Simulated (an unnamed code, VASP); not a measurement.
# Ni (100) in two plane-wave programs, part 2 of 3

Wanted: the spread between two codes on one cell, functional and k mesh. The cell is taken from a series of runs on this material, whose earlier steps may have relaxed, scaled, displaced or heated it; both programs get it as it stands.

VASP 6.6.1 and the unnamed code.

So far: The structure; the unnamed code: single point, PBE, pair 1.

### 3. VASP: single point, PBE, pair 1

Level of this step: PBE, spin-polarised from a ferromagnetic start; plane waves and PAW (Ni) (VASP).

The same cell, functional, mesh and smearing now go to VASP, with its own data sets.

Lines of VASP's logs that name or quote its potential files are left out.

File INCAR:

```
SYSTEM = Ni
PREC = Accurate
ENCUT = 520
EDIFF = 1E-06
NELM = 200
ISMEAR = -1
SIGMA = 0.1
LREAL = .FALSE.
ALGO = Normal
GGA = PE
NBANDS = 36
ISPIN = 2
MAGMOM = 0.77 0.68 0.68 0.68 0.77
LASPH = .TRUE.
LMAXMIX = 4
LORBIT = 11
LWAVE = .FALSE.
LCHARG = .FALSE.
ISIF = 2
LDIPOL = .TRUE.
IDIPOL = 3
DIPOL = 0.5 0.5 0.5
LVHAR = .TRUE.
GGA_COMPAT = .FALSE.
NELMDL = -8
KPAR = 2
```

File POSCAR:

```
Ni
1.0
    2.4890158698      0.0000000000      0.0000000000
    0.0000000000      2.4890158698      0.0000000000
    0.0000000000      0.0000000000     25.0400000000
Ni
5
Direct
    0.0000000000      0.0000000000      0.3594249201
    0.5000000000      0.5000000000      0.4297124601
    0.0000000000      0.0000000000      0.5000000000
    0.5000000000      0.5000000000      0.5702875399
    0.0000000000      0.0000000000      0.6405750799
```

File KPOINTS:

```
Automatic mesh
0
Gamma
16 16 1
0 0 0
```

The projector-augmented-wave data sets are Ni (PBE family, release 64).

Launch:

```bash
> mpirun -np 2 vasp_std
```

Numbers of over 12 decimals in the logs are rounded to 6 here.

Log:

```text
[banner, memory and clock lines left out]
running    2 mpi-ranks, on    1 nodes
 distrk:  each k-point on    1 cores,    2 groups
 distr:  one band on    1 cores,    1 groups

 POSCAR found type information on POSCAR Ni
 POSCAR found :  1 types and       5 ions
 LDA part: xc-table for (Slater+PW92), standard interpolation
 POSCAR, INCAR and KPOINTS ok, starting setup
 FFT: planning ... GRIDC
 FFT: planning ... GRID_SOFT
 FFT: planning ... GRID
 WAVECAR not read
 entering main loop
       N       E                     dE             d eps       ncg     rms          rms(c)
DAV:   1     0.347439106967E+03    0.34744E+03   -0.22041E+04  6480   0.148E+03
DAV:   2    -0.653309481513E+01   -0.35397E+03   -0.33599E+03  6520   0.319E+02
DAV:   3    -0.300625335467E+02   -0.23529E+02   -0.22360E+02  7056   0.116E+02
DAV:   4    -0.304294175400E+02   -0.36688E+00   -0.36634E+00  7288   0.161E+01
DAV:   5    -0.304387440022E+02   -0.93265E-02   -0.93261E-02  9708   0.158E+00
DAV:   6    -0.304388509801E+02   -0.10698E-03   -0.10698E-03  7784   0.173E-01
DAV:   7    -0.304388559896E+02   -0.50095E-05   -0.50096E-05  9552   0.310E-02
DAV:   8    -0.304388561196E+02   -0.12992E-06   -0.12989E-06  5188   0.445E-03    0.207E+01
DAV:   9    -0.324669165342E+02   -0.20281E+01   -0.47840E+01  7500   0.118E+02    0.336E+01
DAV:  10    -0.323185149915E+02    0.14840E+00   -0.61837E+01  7344   0.134E+02    0.273E+01
DAV:  11    -0.289891735361E+02    0.33293E+01   -0.15218E+01  9640   0.628E+01    0.245E+01
DAV:  12    -0.260777071628E+02    0.29115E+01   -0.64593E+00  7752   0.535E+01    0.123E+01
DAV:  13    -0.265521599247E+02   -0.47445E+00   -0.56994E+00  9048   0.445E+01    0.188E+01
DAV:  14    -0.256956713445E+02    0.85649E+00   -0.66319E+00  7456   0.344E+01    0.659E+00
[...]
DAV:  36    -0.257607009573E+02   -0.25606E-04   -0.35610E-07  4732   0.514E-03    0.273E-03
DAV:  37    -0.257607219557E+02   -0.20998E-04   -0.19621E-07  4596   0.305E-03    0.345E-03
DAV:  38    -0.257607335193E+02   -0.11564E-04   -0.59612E-08  4508   0.232E-03    0.289E-03
DAV:  39    -0.257607396876E+02   -0.61683E-05   -0.25560E-08  4372   0.160E-03    0.201E-03
DAV:  40    -0.257607411380E+02   -0.14505E-05   -0.24379E-08  4400   0.224E-03    0.919E-04
DAV:  41    -0.257607423347E+02   -0.11967E-05   -0.26560E-08  4392   0.232E-03    0.314E-04
DAV:  42    -0.257607434698E+02   -0.11351E-05   -0.17188E-08  4456   0.803E-04    0.574E-04
DAV:  43    -0.257607437609E+02   -0.29117E-06   -0.33046E-09  4332   0.571E-04
   1 F= -.25760744E+02 E0= -.25612791E+02  d E =-.295906E+00  mag=     3.3165
```

OUTCAR, selected parts (step 3):

```text
ion  position               nearest neighbor table
   1  0.000  0.000  0.359-   2 2.49   2 2.49   2 2.49   2 2.49
   2  0.500  0.500  0.430-   3 2.49   3 2.49   3 2.49   3 2.49   1 2.49   1 2.49   1 2.49   1 2.49

  LATTYP: Found a simple tetragonal cell.
 ALAT       =     2.4890158698
 C/A-ratio  =    10.0602010232

 Subroutine GETGRP returns: Found 16 space group operations
 (whereof 16 operations were pure point group operations)

The static configuration has the point symmetry D_4h.

 Found     45 irreducible k-points:

   k-points           NKPTS =     45   k-points in BZ     NKDIM =     45   number of bands    NBANDS=     36

   dimension x,y,z NGX =    20 NGY =   20 NGZ =  192
   dimension x,y,z NGXF=    40 NGYF=   40 NGZF=  384

   ENCUT  =  520.0 eV  38.22 Ry    6.18 a.u.   4.63  4.63 46.56*2*pi/ulx,y,z

   NELECT =      50.0000    total number of electrons

 k-points in reciprocal lattice and weights: Automatic mesh
   0.00000000  0.00000000  0.00000000       0.004
   0.06250000  0.00000000  0.00000000       0.016
   0.12500000  0.00000000  0.00000000       0.016
   0.18750000  0.00000000  0.00000000       0.016
   0.25000000  0.00000000  0.00000000       0.016
   0.31250000  0.00000000  0.00000000       0.016
   0.37500000  0.00000000  0.00000000       0.016
   0.43750000  0.00000000  0.00000000       0.016
   0.50000000  0.00000000  0.00000000       0.008
[...]
0.50000000  0.43750000  0.00000000       0.016
   0.50000000  0.50000000  0.00000000       0.004

 dipolmoment           0.000000      0.000000      0.000000 electrons x Angstroem

 average (electrostatic) potential at core
       1 -90.8770       2 -91.2023       3 -91.2026       4 -91.2023       5 -90.8770

 E-fermi :   0.1748

 spin component 1
 k-point     1 :       0.0000    0.0000    0.0000
  band No.  band energies     occupation
    ...
     25      -0.6174      0.99964
     26      -0.4474      0.99802
     27      -0.3783      0.99605
     28      -0.3490      0.99472
     29      -0.3490      0.99472
     30       0.6743      0.00673
     31       2.0068      0.00000
     32       4.8639      0.00000
     33       5.1073      0.00000
     34       5.7662      0.00000
    ...

 k-point     2 :       0.0625    0.0000    0.0000
  band No.  band energies     occupation
    ...
     25      -0.5343      0.99917
     26      -0.4882      0.99868
     27      -0.4612      0.99827
     28      -0.3992      0.99680
     29      -0.3350      0.99393
     30       0.9082      0.00065
     31       2.2622      0.00000
     32       4.9585      0.00000
     33       5.2098      0.00000
     34       5.8594      0.00000
    ...

 k-point     3 :       0.1250    0.0000    0.0000
  band No.  band energies     occupation
    ...
     25      -0.5488      0.99928
     26      -0.5465      0.99926
     27      -0.4056      0.99699
     28      -0.3327      0.99379
     29      -0.1881      0.97416
     30       1.4294      0.00000
     31       2.8796      0.00000
     32       5.2415      0.00000
     33       5.5172      0.00000
     34       6.1380      0.00000
    ...

 k-point     4 :       0.1875    0.0000    0.0000
  band No.  band energies     occupation
    ...
     24      -0.8764      0.99997
     25      -0.6476      0.99973
     26      -0.5539      0.99932
     27      -0.3813      0.99617
     28      -0.3615      0.99534
     29       0.2701      0.27839
     30       2.0794      0.00000
     31       3.6784      0.00000
     32       5.7100      0.00000
     33       6.0285      0.00000
    ...

 k-point     5 :       0.2500    0.0000    0.0000
  band No.  band energies     occupation
    ...
     24      -0.7252      0.99988
     25      -0.6652      0.99978
     26      -0.5262      0.99910
     27      -0.4194      0.99738
     28      -0.3742      0.99589
     29       0.7787      0.00238
     30       2.8031      0.00000
     31       4.5735      0.00000
     32       6.3509      0.00000
     33       6.7380      0.00000
    ...

 k-point     6 :       0.3125    0.0000    0.0000
  band No.  band energies     occupation
    ...
     24      -0.6842      0.99981
     25      -0.5273      0.99911
     26      -0.4694      0.99841
     27      -0.4347      0.99775
     28      -0.3898      0.99648
     29       1.3234      0.00001
     30       3.5098      0.00000
     31       5.4541      0.00000
     32       6.0541      0.00000
     33       7.2509      0.00000
    ...

  Total       -2.0799743     -2.0799743     -0.9277478      0.0000000      0.0000000      0.0000000
  in kB      -21.4822066    -21.4822066     -9.5818826      0.0000000      0.0000000      0.0000000
  external PRESSURE =     -17.5154319 kB  Pullay stress =       0.0000000 kB

  energy-cutoff  :      520.00
  volume of cell :      155.13
      direct lattice vectors                 reciprocal lattice vectors
     2.489015870  0.000000000  0.000000000     0.401765217  0.000000000  0.000000000
     0.000000000  2.489015870  0.000000000     0.000000000  0.401765217  0.000000000
     0.000000000  0.000000000 25.040000000     0.000000000  0.000000000  0.039936102

 POSITION                                       TOTAL-FORCE (eV/Angst)
 -----------------------------------------------------------------------------------
      0.00000      0.00000      9.00000        -0.000000      0.000000      0.307696
      1.24451      1.24451     10.76000         0.000000      0.000000     -0.354252
      0.00000      0.00000     12.52000        -0.000000      0.000000     -0.000000
      1.24451      1.24451     14.28000         0.000000     -0.000000      0.354252
      0.00000      0.00000     16.04000        -0.000000     -0.000000     -0.307696
 -----------------------------------------------------------------------------------
    total drift:                               -0.000000      0.000000      0.000000

  FREE ENERGIE OF THE ION-ELECTRON SYSTEM (eV)
  ---------------------------------------------------
  free  energy   TOTEN  =       -25.7607437609 eV

  energy  without entropy=      -25.4648381561  energy(sigma->0) =      -25.61279096

 vacuum level on the upper side and lower side of the slab         5.063         5.063

 total charge
# of ion       s       p       d       tot
------------------------------------------
    1        0.470   0.335   8.316   9.121
    2        0.493   0.493   8.312   9.298
    3        0.497   0.496   8.313   9.307
    4        0.493   0.493   8.312   9.298
    5        0.470   0.335   8.316   9.121
--------------------------------------------------
tot          2.423   2.153  41.569  46.144

 magnetization (x)
# of ion       s       p       d       tot
------------------------------------------
    1       -0.002  -0.017   0.752   0.734
    2       -0.007  -0.023   0.670   0.640
    3       -0.007  -0.024   0.671   0.640
    4       -0.007  -0.023   0.670   0.640
    5       -0.002  -0.017   0.752   0.734
--------------------------------------------------
tot         -0.023  -0.104   3.515   3.387

[... 6 further parts left out ...]
```

### 4. Differences

Known differences besides the potentials themselves: VASP starts from the moments at which the unnamed code ended; the data sets hold 90 valence electrons in the unnamed code (on its default PAW (the set named soft_2) files) and 50 in VASP; the cutoff is 420 eV in the unnamed code and 520 eV in VASP; site moments are counted in spheres of each program's own size. Total energies have different zeros and are not compared.

The two programs side by side:

```
                                   quantity  unnamed  VASP  difference
                          total moment (μB)    3.39  3.32       +0.07
                         moment on Ni1 (μB)    0.77  0.73       +0.03
                         moment on Ni5 (μB)    0.77  0.73       +0.03
                         moment on Ni3 (μB)    0.68  0.64       +0.04
                         moment on Ni2 (μB)    0.68  0.64       +0.04
                         moment on Ni4 (μB)    0.68  0.64       +0.04
 work function, lower of the two faces (eV)    4.90  4.89       +0.02
work function, higher of the two faces (eV)    4.90  4.89       +0.02
```

Where the cell holds vacuum, a pressure given here is an average over it and none of the material.

### 5. The unnamed code: single point, PBE, pair 2

A single point takes one fixed geometry, so differences don't come from the geometry; what else differs is listed under the comparison. This pair takes another cell of the material, with 7 atoms against 5 for the pair before.

The cell is taken from a series of runs on this material, whose earlier steps may have relaxed, scaled, displaced or heated it; both programs get it as it stands.

File input.yaml:

```yaml
crystal:
  lattice:
    - [2.4890158698, 0.0, 0.0]
    - [0.0, 2.4890158698, 0.0]
    - [0.0, 0.0, 20.56]
  atoms:
    - { symbol: Ni, position: [0.0, 0.0, 0.2431906615], spin: 0.7 }
    - { symbol: Ni, position: [0.5, 0.5, 0.3287937743], spin: 0.7 }
    - { symbol: Ni, position: [0.0, 0.0, 0.4143968872], spin: 0.7 }
    - { symbol: Ni, position: [0.5, 0.5, 0.5], spin: 0.7 }
    - { symbol: Ni, position: [0.0, 0.0, 0.5856031128], spin: 0.7 }
    - { symbol: Ni, position: [0.5, 0.5, 0.6712062257], spin: 0.7 }
    - { symbol: Ni, position: [0.0, 0.0, 0.7568093385], spin: 0.7 }
magnetization:
  spin_polarized: true
kpoints:
  mp_grid: { grid: [16, 16, 1] }
hamiltonian:
  xc: pbe
scf:
  occupations: { method: fermi_dirac, width: 0.1 }
  convergence: { dr2_threshold: 1.0e-09 }
efield:
  axis: 3
  dipole_correction: true
  ramp_position: 0.97
  ramp_width: 0.06
output:
  write_potential: true
  write_density: true
  volumetric_format: npy
```

Launch:

```bash
> dft run input.yaml --threads 4 --pin off --max-ram 6144MiB --backend cpu --events-out ev --progress --plain --runs-dir out
```

Log:

```text
[...]
Crystal: 7 atoms, lattice volume = 127.373 Å³
Basis set: ecut = 420 eV, 2477 PW (Γ)
Bands: 79, of which v1, the nominal top of the filled ones, is band 63 counted from 1 (62 counted from 0)
Symmetry: 8 space group operations
k-points: 45 of 256
[...]
k-point 1 ↑: bands = [... 59 lower, 7.9742, 8.1558, 8.1753, 8.1844, 8.2465, 8.3337, 8.3344, 8.4002, ... 12 higher]
  k-point 2 ↑: bands = [... 59 lower, 7.8979, 7.9355, 8.1166, 8.1622, 8.2729, 8.3265, 8.3404, 8.4241, ... 12 higher]
  k-point 44 ↓: bands = [... 59 lower, 9.3774, 9.3780, 9.6522, 9.6522, 11.8637, 11.8637, 13.1590, 13.1590, ... 12 higher]
[key lines of the parts left out:]
SCF converged after 19 iterations
Magnetization: 4.6237 μB (65.3118 up, 60.6882 down)
Free energy (F): -40876.481977 eV
Fermi energy:    8.970529 eV
Dipole field:    D = 0.000015 V/Å  (p = 0.000011 e·Å, saw-weighted, corrected)
Work function:   Φ+ = 4.9044 eV (in doubt: plateau slope 3.4e-2 eV/Å)   Φ− = 4.9063 eV (in doubt: plateau slope 2.4e-2 eV/Å)
```

Run time: 63 s. Hardware: 4 threads of Intel Xeon 6975P-C (Granite Rapids), shared host.

### 6. VASP: single point, PBE, pair 2

The same cell, functional, mesh and smearing now go to VASP, with its own data sets.

INCAR: that of step 3 with these lines changed.

```diff
@@ -10,5 +10,5 @@
 GGA = PE
-NBANDS = 36
+NBANDS = 49
 ISPIN = 2
-MAGMOM = 0.77 0.68 0.68 0.68 0.77
+MAGMOM = 0.77 0.68 0.67 0.65 0.67 0.68 0.77
 LASPH = .TRUE.
```

File POSCAR:

```
Ni
1.0
    2.4890158698      0.0000000000      0.0000000000
    0.0000000000      2.4890158698      0.0000000000
    0.0000000000      0.0000000000     20.5600000000
Ni
7
Direct
    0.0000000000      0.0000000000      0.2431906615
    0.5000000000      0.5000000000      0.3287937743
    0.0000000000      0.0000000000      0.4143968872
    0.5000000000      0.5000000000      0.5000000000
    0.0000000000      0.0000000000      0.5856031128
    0.5000000000      0.5000000000      0.6712062257
    0.0000000000      0.0000000000      0.7568093385
```

KPOINTS is that of step 3.

Launch:

```bash
> mpirun -np 2 vasp_std
```

Log:

```text
[banner, memory and clock lines left out]
running    2 mpi-ranks, on    1 nodes
[...]
LDA part: xc-table for (Slater+PW92), standard interpolation
 POSCAR, INCAR and KPOINTS ok, starting setup
[...]
entering main loop
       N       E                     dE             d eps       ncg     rms          rms(c)
DAV:   1     0.525550445941E+03    0.52555E+03   -0.31353E+04  8828   0.182E+03
DAV:   2     0.270890392246E+01   -0.52284E+03   -0.49699E+03  8820   0.365E+02
DAV:   3    -0.426028730664E+02   -0.45312E+02   -0.41913E+02  9362   0.143E+02
DAV:   4    -0.434985796094E+02   -0.89571E+00   -0.89296E+00  9803   0.220E+01
[...]
DAV:  37    -0.367587772526E+02   -0.96002E-05   -0.81852E-07  6420   0.530E-03    0.166E-03
DAV:  38    -0.367587783290E+02   -0.10763E-05   -0.70765E-08  5911   0.180E-03    0.183E-03
DAV:  39    -0.367587784674E+02   -0.13840E-06   -0.22778E-08  5624   0.171E-03
   1 F= -.36758778E+02 E0= -.36557759E+02  d E =-.402038E+00  mag=     4.5325
```

From OUTCAR (step 6):

```text
  Total       -2.0940534     -2.0940534     -0.9239024      0.0000000      0.0000000      0.0000000
  in kB      -26.3402503    -26.3402503    -11.6213946      0.0000000      0.0000000      0.0000000
  external PRESSURE =     -21.4339651 kB  Pullay stress =       0.0000000 kB

 POSITION                                       TOTAL-FORCE (eV/Angst)
 -----------------------------------------------------------------------------------
      0.00000      0.00000      5.00000         0.000000      0.000000      0.307813
      1.24451      1.24451      6.76000        -0.000000     -0.000000     -0.342385
      0.00000      0.00000      8.52000        -0.000000      0.000000      0.022686
      1.24451      1.24451     10.28000         0.000000     -0.000000      0.000000
      0.00000      0.00000     12.04000         0.000000      0.000000     -0.022686
      1.24451      1.24451     13.80000         0.000000     -0.000000      0.342385
      0.00000      0.00000     15.56000        -0.000000      0.000000     -0.307813
 -----------------------------------------------------------------------------------
    total drift:                               -0.000000      0.000000      0.000000

  FREE ENERGIE OF THE ION-ELECTRON SYSTEM (eV)
  ---------------------------------------------------
  free  energy   TOTEN  =       -36.7587784674 eV

  energy  without entropy=      -36.3567404676  energy(sigma->0) =      -36.55775947

 magnetization (x)
# of ion       s       p       d       tot
------------------------------------------
    1       -0.002  -0.017   0.751   0.732
    2       -0.007  -0.024   0.673   0.643
    3       -0.006  -0.024   0.662   0.632
    4       -0.006  -0.024   0.643   0.613
    5       -0.006  -0.024   0.662   0.632
    6       -0.007  -0.024   0.673   0.643
    7       -0.002  -0.017   0.751   0.732
--------------------------------------------------
tot         -0.037  -0.152   4.815   4.627

[... 3 further parts left out ...]
[key lines of the parts left out:]
E-fermi :   3.7122
```

### 7. Differences

What differs besides the data sets and the points named for the pairs above, as far as they apply: the data sets hold 126 valence electrons in the unnamed code (on its default PAW (the set named soft_2) files) and 70 in VASP. Total energies have different zeros and are not compared.

The two programs side by side:

```
                                   quantity  unnamed  VASP  difference
                          total moment (μB)    4.62  4.53       +0.09
                         moment on Ni1 (μB)    0.77  0.73       +0.03
                         moment on Ni7 (μB)    0.77  0.73       +0.03
                         moment on Ni6 (μB)    0.68  0.64       +0.04
                         moment on Ni2 (μB)    0.68  0.64       +0.04
                         moment on Ni5 (μB)    0.67  0.63       +0.04
                         moment on Ni3 (μB)    0.67  0.63       +0.04
                         moment on Ni4 (μB)    0.65  0.61       +0.04
 work function, lower of the two faces (eV)    4.90  4.89       +0.01
work function, higher of the two faces (eV)    4.91  4.89       +0.02
```

Where the cell holds vacuum, a pressure given here is an average over it and none of the material.

[end of part 2 of 3]

[Lines on the potential files, build, host, timing and source positions are cut from VASP's logs without a mark.]

[Logs are printed without paths, hosts, clocks, repeated set-up lines and the standing remarks that a program may print on its own settings, such as how far it seeks lower states.]

[Hosts, paths, dates, database ids (printed as entryN), source tags and the programs' standing remarks are cut or masked in the printed files.]

[VASP runs that did not converge can be left out without a line of their own.]
